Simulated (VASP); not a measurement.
An input for Quantum ESPRESSO's pw.x (written as the equivalent of a VASP run, and not itself run):

```
&CONTROL
  calculation = 'scf'
  pseudo_dir = './pseudo'
  outdir = './out'
  tprnfor = .true.
  tstress = .true.
/
&SYSTEM
  ibrav = 0
  nat = 8
  ntyp = 2
  ecutwfc = 96
  occupations = 'smearing'
  smearing = 'fermi-dirac'
  degauss = 0.00735
  input_dft = 'pz'
  nspin = 2
  starting_magnetization(1) = 0.4
/
&ELECTRONS
  conv_thr = 7.3e-08
  electron_maxstep = 100
/
ATOMIC_SPECIES
  Mn 54.938 Mn.upf
  As 74.922 As.upf
CELL_PARAMETERS angstrom
     3.4868740    0.0000000    0.0000000
    -1.7434370    3.0197210    0.0000000
     0.0000000    0.0000000   11.7634110
ATOMIC_POSITIONS crystal
  Mn   0.3333330  0.6666670  0.1250000
  Mn   0.6666670  0.3333330  0.6250000
  Mn   0.6666670  0.3333330  0.8750000
  Mn   0.3333330  0.6666670  0.3750000
  As   0.0000000  0.0000000  0.0000000
  As   0.0000000  0.0000000  0.5000000
  As   0.3333330  0.6666670  0.7500000
  As   0.6666670  0.3333330  0.2500000
K_POINTS automatic
  4 4 2 0 0 0
```

Problem. Write the VASP files for the same calculation (LDA).

Solution. This is not unique; one that fits is 
KPOINTS:
```
Automatic mesh
0
Gamma
4 4 2
0 0 0
```

INCAR:
```
LASPH = T
PREC = Accurate
LORBIT = 11
ISIF = 2   # forces and stress, cell fixed
SYSTEM = MnAs
ISPIN = 2   # spin-polarised
LREAL = F
LWAVE = F
ENCUT = 300   # plane-wave cut-off (eV)
ALGO = Normal   # blocked Davidson
LCHARG = F
EDIFF = 1E-6
ISMEAR = -1
SIGMA = 0.1   # width (eV)
NELM = 100   # most electronic steps
LMAXMIX = 4
MAGMOM = 4.0 4.0 4.0 4.0 0.0 0.0 0.0 0.0
```

POSCAR:
```
MnAs
23.5268220
  0.1482084576   0.0000000000   0.0000000000
 -0.0741042288   0.1283522696   0.0000000000
  0.0000000000   0.0000000000   0.5000000000
Mn As
4 4
Cartesian
 -0.0000000741   0.0855682225   0.0625000000
  0.0741043029   0.0427840471   0.3125000000
  0.0741043029   0.0427840471   0.4375000000
 -0.0000000741   0.0855682225   0.1875000000
  0.0000000000   0.0000000000   0.0000000000
  0.0000000000   0.0000000000   0.2500000000
 -0.0000000741   0.0855682225   0.3750000000
  0.0741043029   0.0427840471   0.1250000000
```

POTCAR, in this order: Mn_pv As (LDA.64 set). Program: vasp_std.

The two are equivalent in intent, not identical: the potentials are each code's own (VASP's PAW set, PseudoDojo norm-conserving files in pw.x), so ENCUT and ecutwfc are chosen apart and not converted; conv_thr bounds pw.x's estimated SCF error, while EDIFF bounds the energy change between steps; starting_magnetization is a fraction of the valence charge and MAGMOM a moment in μB, so they match only roughly.

The structure was generated: MnAs was put into an ordered model structure, which need not be its known phase. The cell was not relaxed at this level. The k-mesh is coarse (spacing up to 0.52 per Å, 2π included), so the numbers may not be converged in it.
